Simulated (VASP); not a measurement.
Method: PBE GGA, VASP's PBE PAW potentials (set 64) (plane waves; VASP 6.6.1).

VASP input:

KPOINTS:
```
Automatic
0
G
 1 1 1
0 0 0
```

**POSCAR**
```
Mg28Se26
1
    0.0000000000     8.2561680444     8.2561680444
    8.2561680444     0.0000000000     8.2561680444
    8.2561680444     8.2561680444     0.0000000000
Mg Se
28 26
Direct
  0.0000000000   0.0000000000   0.0000000000
  0.0000000000   0.0000000000   0.3333330000
  0.0000000000   0.0000000000   0.6666670000
  0.0000000000   0.3333330000   0.0000000000
  0.0000000000   0.3333330000   0.3333330000
  1.0000000000   0.3333330000   0.6666670000
  0.0000000000   0.6666670000   0.0000000000
  0.0000000000   0.6666670000   0.3333330000
  1.0000000000   0.6666670000   0.6666670000
  0.3333330000   0.0000000000   0.0000000000
  0.3333330000   0.0000000000   0.3333330000
  0.3333330000   1.0000000000   0.6666670000
  0.3333330000   0.3333330000   0.0000000000
  0.3333330000   0.3333330000   0.3333330000
  0.4990530000   0.4982820000   0.5006020000
  0.3311760000   0.3320720000   0.6642900000
  0.3333330000   0.6666670000   0.0000000000
  0.3322760000   0.6649790000   0.3317610000
  0.3317520000   0.6701710000   0.6632710000
  0.6666670000   0.0000000000   0.0000000000
  0.6666670000   0.0000000000   0.3333330000
  0.6666670000   1.0000000000   0.6666670000
  0.6666670000   0.3333330000   0.0000000000
  0.6687490000   0.3361250000   0.3359840000
  0.6651180000   0.3351190000   0.6676100000
  0.6666670000   0.6666670000   0.0000000000
  0.6665540000   0.6700960000   0.3353290000
  0.6666670000   0.6666670000   0.6666670000
  0.1666670000   0.1666670000   0.1666670000
  0.1666670000   0.1666670000   0.5000000000
  0.1666670000   0.1666670000   0.8333330000
  0.1666670000   0.5000000000   0.1666670000
  0.1666670000   0.5000000000   0.5000000000
  0.1666670000   0.5000000000   0.8333330000
  0.1666670000   0.8333330000   0.1666670000
  0.1666670000   0.8333330000   0.5000000000
  0.1666670000   0.8333330000   0.8333330000
  0.5000000000   0.1666670000   0.1666670000
  0.5000000000   0.1666670000   0.5000000000
  0.5000000000   0.1666670000   0.8333330000
  0.5000000000   0.5000000000   0.1666670000
  0.5000000000   0.5000000000   0.8333330000
  0.5000000000   0.8333330000   0.1666670000
  0.5000000000   0.8333330000   0.5000000000
  0.5000000000   0.8333330000   0.8333330000
  0.8333330000   0.1666670000   0.1666670000
  0.8333330000   0.1666670000   0.5000000000
  0.8333330000   0.1666670000   0.8333330000
  0.8333330000   0.5000000000   0.1666670000
  0.8333330000   0.5000000000   0.5000000000
  0.8333330000   0.5000000000   0.8333330000
  0.8333330000   0.8333330000   0.1666670000
  0.8333330000   0.8333330000   0.5000000000
  0.8333330000   0.8333330000   0.8333330000
```

**INCAR**
```
ALGO=Fast
EDIFF=1E-5
EDIFFG=-0.03
ENCUT=400
GGA=PE
IBRION=2
ISIF=2
ISMEAR=0
ISYM=0
LASPH=.True.
LCHARG=.False.
LMAXMIX=4
LREAL=Auto
LWAVE=.False.
NELM=100
NELMIN=4
NSW=60
PREC=Normal
SIGMA=0.05
SYSTEM=Mg28Se26
```

POTCAR, in this order: Mg Se (PBE.64 set). Program: vasp_gam.

The supercell is sampled at Γ alone, which is coarse: total energies, pressure and levels can be off, energies of defects by several tenths of an eV.

Question: Predict the energy per atom (σ→0).

Answer: 
```json
{
 "energy per atom (σ→0)": "-3.468 eV/atom"
}
```

**OSZICAR**
```
...
  28 F= -.18726091E+03 E0= -.18726035E+03  d E =-.306577E-02
       N       E                     dE             d eps       ncg     rms          rms(c)
DAV:   1    -0.187260752766E+03    0.15342E-03   -0.37225E-01   276   0.125E+00    0.284E-01
RMM:   2    -0.187262574819E+03   -0.18221E-02   -0.20975E-02   268   0.300E-01    0.549E-02
RMM:   3    -0.187262709891E+03   -0.13507E-03   -0.21943E-03   278   0.106E-01    0.721E-02
RMM:   4    -0.187262678095E+03    0.31796E-04   -0.36921E-04   270   0.404E-02    0.224E-02
RMM:   5    -0.187262684384E+03   -0.62893E-05   -0.64751E-05   228   0.166E-02
  29 F= -.18726268E+03 E0= -.18726214E+03  d E =-.177539E-02
```

The cell is a supercell with a defect, built from a database entry that may be metastable or hypothetical: Mg_Se. The run is not spin-polarised, so no state with unpaired spins was tried.
